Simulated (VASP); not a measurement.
# KZrS3 (Pm-3m) in VASP: single point with PBEsol

Aim: the single point of KZrS3 with PBEsol.

All numbers are computed with VASP 6.6.1; they aren't measurements. Logs are shortened: lines on timing, memory, paths and dates and some standing lists are left out, and cuts for length are marked.

### 1 The cell of the first run

Symmetry: Pm-3m, No. 221, cubic system. Conventional cell: a = 5.012 Å, b = 5.012 Å, c = 5.012 Å, α = 90.00°, β = 90.00°, γ = 90.00°. Within 4.7 Å of K (site symmetry m-3m) lie 12 S at 3.54 Å and 8 Zr at 4.34 Å. Within 3.3 Å of Zr (site symmetry m-3m) lie 6 S at 2.51 Å. Within 3.3 Å of S (site symmetry 4/mmm) lie 2 Zr at 2.51 Å.

### 2 Single point, PBEsol

INCAR

```
ALGO = Normal ; EDIFF = 1E-6
ENCUT = 500 ; GGA = PS
GGA_COMPAT = F ; ISIF = 2
ISMEAR = -1 ; LASPH = T
LCHARG = F ; LREAL = F
LWAVE = F ; NBANDS = 28
NELM = 120 ; PREC = Accurate
SIGMA = 0.1
```

KPOINTS

```
k-points
0
Gamma
  4 4 4
```

POSCAR

```
KZrS3
1.0
    5.0118934916      0.0000000000      0.0000000000
    0.0000000000      5.0118934916      0.0000000000
    0.0000000000      0.0000000000      5.0118934916
K Zr S
1 1 3
Direct
    0.0000000000      0.0000000000      0.0000000000
    0.5000000000      0.5000000000      0.5000000000
    0.5000000000      0.5000000000      0.0000000000
    0.0000000000      0.5000000000      0.5000000000
    0.5000000000      0.0000000000      0.5000000000
```

Potentials or basis: VASP PAW PBE potentials, release 64 (K_sv, Zr_sv, S).

The run is started by

```
> cat potpaw_PBE.64/K_sv/POTCAR potpaw_PBE.64/Zr_sv/POTCAR potpaw_PBE.64/S/POTCAR > POTCAR
> mpirun -np 1 vasp_std > vasp.out
```

OUTCAR:

```text
EDIFF = 1E-6
   ENCUT = 500
   GGA = PS
   ISIF = 2
   ISMEAR = -1
   LASPH = T
   LREAL = F
   NELM = 120
   PREC = Accurate

 ion  position               nearest neighbor table
   1  0.000  0.000  0.000-
   2  0.500  0.500  0.500-   3 2.51   4 2.51   5 2.51   3 2.51   5 2.51   4 2.51
   3  0.500  0.500  0.000-   2 2.51   2 2.51
   4  0.000  0.500  0.500-   2 2.51   2 2.51
   5  0.500  0.000  0.500-   2 2.51   2 2.51

  LATTYP: Found a simple cubic cell.
 ALAT       =     5.0118934916

  Lattice vectors:

 A1 = (   5.0118934916,   0.0000000000,   0.0000000000)
 A2 = (   0.0000000000,   5.0118934916,   0.0000000000)
 A3 = (   0.0000000000,   0.0000000000,   5.0118934916)

Analysis of symmetry for initial positions (statically):
=====================================================================
 Subroutine PRICEL returns:
 Original cell was already a primitive cell.

 Routine SETGRP: Setting up the symmetry group for a
 simple cubic supercell.

 Subroutine GETGRP returns: Found 48 space group operations
 (whereof 48 operations were pure point group operations)
 out of a pool of 48 trial point group operations.

The static configuration has the point symmetry O_h .

Analysis of symmetry for dynamics (positions and initial velocities):
=====================================================================
 Subroutine PRICEL returns:
 Original cell was already a primitive cell.

 Routine SETGRP: Setting up the symmetry group for a
 simple cubic supercell.

 Subroutine GETGRP returns: Found 48 space group operations
 (whereof 48 operations were pure point group operations)
 out of a pool of 48 trial point group operations.

The dynamic configuration has the point symmetry O_h .

 Subroutine INISYM returns: Found 48 space group operations
 (whereof 48 operations are pure point group operations),
 and found     1 'primitive' translations

----------------------------------------------------------------------------------------

                                     Primitive cell

  volume of cell :     125.8941

  direct lattice vectors                    reciprocal lattice vectors
     5.011893492  0.000000000  0.000000000     0.199525389  0.000000000  0.000000000
     0.000000000  5.011893492  0.000000000     0.000000000  0.199525389  0.000000000
     0.000000000  0.000000000  5.011893492     0.000000000  0.000000000  0.199525389

  length of vectors
     5.011893492  5.011893492  5.011893492     0.199525389  0.199525389  0.199525389

  position of ions in fractional coordinates (direct lattice)
     0.000000000  0.000000000  0.000000000
     0.500000000  0.500000000  0.500000000
     0.500000000  0.500000000  0.000000000
     0.000000000  0.500000000  0.500000000
     0.500000000  0.000000000  0.500000000

  ion indices of the primitive-cell ions
   primitive index   ion index
                 1           1
                 2           2
                 3           3
                 4           4
                 5           5

----------------------------------------------------------------------------------------

 KPOINTS: k-points

Automatic generation of k-mesh.
 Grid dimensions read from file:
 generate k-points for:    4    4    4

 Generating k-lattice:

  Cartesian coordinates                     Fractional coordinates (reciprocal lattice)
     0.049881347  0.000000000  0.000000000     0.250000000  0.000000000  0.000000000
     0.000000000  0.049881347  0.000000000     0.000000000  0.250000000  0.000000000
     0.000000000  0.000000000  0.049881347     0.000000000  0.000000000  0.250000000

  Length of vectors
     0.049881347  0.049881347  0.049881347

  Shift w.r.t. Gamma in fractional coordinates (k-lattice)
     0.000000000  0.000000000  0.000000000

 Subroutine IBZKPT returns following result:
 ===========================================

 Found     10 irreducible k-points:

 Following reciprocal coordinates:
            Coordinates               Weight
  0.000000  0.000000  0.000000      1.000000
  0.250000  0.000000  0.000000      6.000000
  0.500000  0.000000  0.000000      3.000000
  0.250000  0.250000  0.000000     12.000000
  0.500000  0.250000  0.000000     12.000000
  0.500000  0.500000  0.000000      3.000000
  0.250000  0.250000  0.250000      8.000000
  0.500000  0.250000  0.250000     12.000000
  0.500000  0.500000  0.250000      6.000000
  0.500000  0.500000  0.500000      1.000000
   k-points           NKPTS =     10   k-points in BZ     NKDIM =     10   number of bands    NBANDS=     28
   number of dos      NEDOS =    301   number of ions     NIONS =      5
   total plane-waves  NPLWV =  64000
   dimension x,y,z NGX =    40 NGY =   40 NGZ =   40
   dimension x,y,z NGXF=    80 NGYF=   80 NGZF=   80
   ions per type =               1   1   3
   NGX,Y,Z   is equivalent  to a cutoff of  13.27, 13.27, 13.27 a.u.
   NGXF,Y,Z  is equivalent  to a cutoff of  26.54, 26.54, 26.54 a.u.
 SYSTEM =  unknown system
   PREC   = accura    normal or accurate (medium, high low for compatibility)
   ISTART =      0    job   : 0-new  1-cont  2-samecut
   ICHARG =      2    charge: 1-file 2-atom 10-const
   ISPIN  =      1    spin polarized calculation?
   LNONCOLLINEAR =      F non collinear calculations
   LSORBIT =      F    spin-orbit coupling
   LASPH  =      T    aspherical Exc in radial PAW
   ENCUT  =  500.0 eV  36.75 Ry    6.06 a.u.   9.14  9.14  9.14*2*pi/ulx,y,z
   NELM   =    120;   NELMIN=  2; NELMDL= -5     # of ELM steps
   EDIFF  = 0.1E-05   stopping-criterion for ELM
   LREAL  =      F    real-space projection
   EDIFFG = 0.1E-04   stopping-criterion for IOM
   NSW    =      0    number of steps for IOM
   IBRION =     -1    ionic relax: 0-MD 1-quasi-New 2-CG
   NFREE  =      0    steps in history (QN), initial steepest desc. (CG)
   ISIF   =      2    stress and relaxation
   ISYM   =      2    0-nonsym 1-usesym 2-fastsym
   POTIM  = 0.5000    time-step for ionic-motion
   TEBEG  =    0.0;   TEEND  =   0.0 temperature during run
   PSTRESS=    0.0 pullay stress
   NELECT =      39.0000    total number of electrons
   NUPDOWN=      -1.0000    fix difference up-down
   EMIN   =  10.00;   EMAX   =-10.00  energy-range for DOS
   EFERMI =   0.00;   METHOD = LEGACY
   ISMEAR =    -1;   SIGMA  =   0.10  broadening in eV -4-tet -1-fermi 0-gaus
   EFERMI_NEDOS =   21; number of points for ismear=-14 and -15
   IALGO  =     38    algorithm
   IMIX   =      4    mixing-type and parameters
     AMIX     =   0.40;   BMIX     =  1.00
     AMIX_MAG =   1.60;   BMIX_MAG =  1.00
  volume/ion in A,a.u.               =      25.18       169.92
  Fermi-wavevector in a.u.,A,eV,Ry     =   1.107715  2.093277 16.694778  1.227032
  Thomas-Fermi vector in A             =   2.244232
   LORBIT       =      0    0 simple, 1 ext, 2 COOP (PROOUT), +10 PAW based schemes
   GGA     = PS    functional components
   LHFCALC =     F    Hartree Fock is set to
   AEXX    =    0.0000 exact exchange contribution
   IVDW    =     0    specifies the selected vdW correction
   LEPSILON=     F    determine dielectric tensor
   LRPA    =     F    only Hartree local field effects (RPA)
 non-spin polarized calculation
  energy-cutoff  :      500.00
  volume of cell :      125.89
 maximum number of plane-waves:      3218
 NGX is ok and might be reduce to    40
   NGX = 19   NGY = 19   NGZ = 19

 number of electron      39.0000000 magnetization

 Free energy of the ion-electron system (eV)
  ---------------------------------------------------
  ext. energy  EPLUGINS =         0.00000000
  ---------------------------------------------------
  free energy    TOTEN  =       -29.41786354 eV

  energy without entropy =      -29.27768951  energy(sigma->0) =      -29.34777652

 E-fermi :   2.5416     XC(G=0):  -9.1106

 val. band max:        2.5375170427   @ k =   0.0000   0.0000   0.0000
 cond. band min:       2.5577518040   @ k =   0.5000   0.2500   0.2500
 fundamental gap:      0.0202347613
 Fermi energy:         2.5415557486

 k-point     1 :       0.0000    0.0000    0.0000
  band No.  band energies     occupation
      1     -45.9952      2.00000
      2     -26.1942      2.00000
      3     -24.0952      2.00000
      4     -24.0952      2.00000
      5     -24.0952      2.00000
      6      -9.7523      2.00000
[... 20 lines left out ...]
     27       8.1213      0.00000
     28       8.1213      0.00000

 k-point     2 :       0.2500    0.0000    0.0000
  band No.  band energies     occupation
      1     -45.9950      2.00000
      2     -26.1939      2.00000
      3     -24.1062      2.00000
      4     -24.0950      2.00000
      5     -24.0950      2.00000
      6      -9.9039      2.00000
[... 20 lines left out ...]
     27       8.5970      0.00000
     28       8.9268      0.00000

 k-point     3 :       0.5000    0.0000    0.0000
  band No.  band energies     occupation
      1     -45.9949      2.00000
      2     -26.1936      2.00000
      3     -24.1170      2.00000
      4     -24.0947      2.00000
      5     -24.0947      2.00000
      6      -9.9829      2.00000
[... 20 lines left out ...]
     27       9.1613      0.00000
     28       9.7042      0.00000

 k-point     4 :       0.2500    0.2500    0.0000
  band No.  band energies     occupation
      1     -45.9949      2.00000
      2     -26.1936      2.00000
      3     -24.1059      2.00000
      4     -24.1059      2.00000
      5     -24.0947      2.00000
      6      -9.8816      2.00000
[... 144 lines left out ...]
     27       9.7116      0.00000
     28      10.1453      0.00000

 k-point     9 :       0.5000    0.5000    0.2500
  band No.  band energies     occupation
      1     -45.9945      2.00000
      2     -26.1925      2.00000
      3     -24.1163      2.00000
      4     -24.1163      2.00000
      5     -24.1052      2.00000
      6      -9.8018      2.00000
[... 20 lines left out ...]
     27       9.6325      0.00000
     28       9.6325      0.00000

 k-point    10 :       0.5000    0.5000    0.5000
  band No.  band energies     occupation
      1     -45.9943      2.00000
      2     -26.1922      2.00000
      3     -24.1160      2.00000
      4     -24.1160      2.00000
      5     -24.1160      2.00000
      6      -9.7755      2.00000
[... 20 lines left out ...]
     27       8.7515      0.00000
     28      11.3195      0.00000

------------------------ aborting loop because EDIFF is reached ----------------------------------------

  FORCE on cell =-STRESS in cart. coord.  units (eV):
  Direction    XX          YY          ZZ          XY          YZ          ZX
  --------------------------------------------------------------------------------------
  -------------------------------------------------------------------------------------
  Total       -0.4727050     -0.4727050     -0.4727050     -0.0000000     -0.0000000      0.0000000
  in kB       -6.0158265     -6.0158265     -6.0158265     -0.0000000     -0.0000000      0.0000000
  external PRESSURE =      -6.0158265 kB  Pullay stress =       0.0000000 kB

 VOLUME and BASIS-vectors are now :
 -----------------------------------------------------------------------------
  energy-cutoff  :      500.00
  volume of cell :      125.89
      direct lattice vectors                 reciprocal lattice vectors
     5.011893492  0.000000000  0.000000000     0.199525389  0.000000000  0.000000000
     0.000000000  5.011893492  0.000000000     0.000000000  0.199525389  0.000000000
     0.000000000  0.000000000  5.011893492     0.000000000  0.000000000  0.199525389

 POSITION                                       TOTAL-FORCE (eV/Angst)
 -----------------------------------------------------------------------------------
      0.00000      0.00000      0.00000         0.000000      0.000000      0.000000
      2.50595      2.50595      2.50595         0.000000      0.000000      0.000000
      2.50595      2.50595      0.00000         0.000000      0.000000      0.000000
      0.00000      2.50595      2.50595         0.000000      0.000000      0.000000
      2.50595      0.00000      2.50595         0.000000      0.000000      0.000000
 -----------------------------------------------------------------------------------
    total drift:                                0.000000      0.000000     -0.000000

  FREE ENERGIE OF THE ION-ELECTRON SYSTEM (eV)
  ---------------------------------------------------
  free  energy   TOTEN  =       -29.4178635387 eV

  energy  without entropy=      -29.2776895096  energy(sigma->0) =      -29.34777652
```

Wall time 40 s (1 thread of Intel Xeon 8481C, shared host); peak memory 0.25 GiB.

Results:

- Free energy: -29.4179 eV
- Pressure: -0.6 GPa
- Band gap on the k mesh: zero (an odd number of electrons rules out a gap without spin polarisation)

Levels at points of the mesh, in eV from the Fermi level:
| k point | band 18 | band 19 | band 20 | band 21 | band 22 | band 23 |
| --- | --- | --- | --- | --- | --- | --- |
| (0.00, 0.00, 0.00) | 0.00 | 0.00 | 0.00 | 1.08 | 1.08 | 1.08 |
| (0.50, 0.00, 0.00) | -1.05 | -0.24 | -0.24 | 1.16 | 3.33 | 3.44 |
| (0.50, 0.50, 0.00) | -1.26 | -1.26 | 0.49 | 3.44 | 3.44 | 3.99 |
| (0.50, 0.50, 0.50) | 0.53 | 0.53 | 0.53 | 4.13 | 4.13 | 4.13 |

Caveat: the PAW data sets were made with another functional, which shifts forces and pressure a little; an odd number of electrons without spin polarisation forces a metal; a magnetic or distorted state may lie lower.

The gap in the log of VASP goes by the Fermi energy; the results here count the filled bands.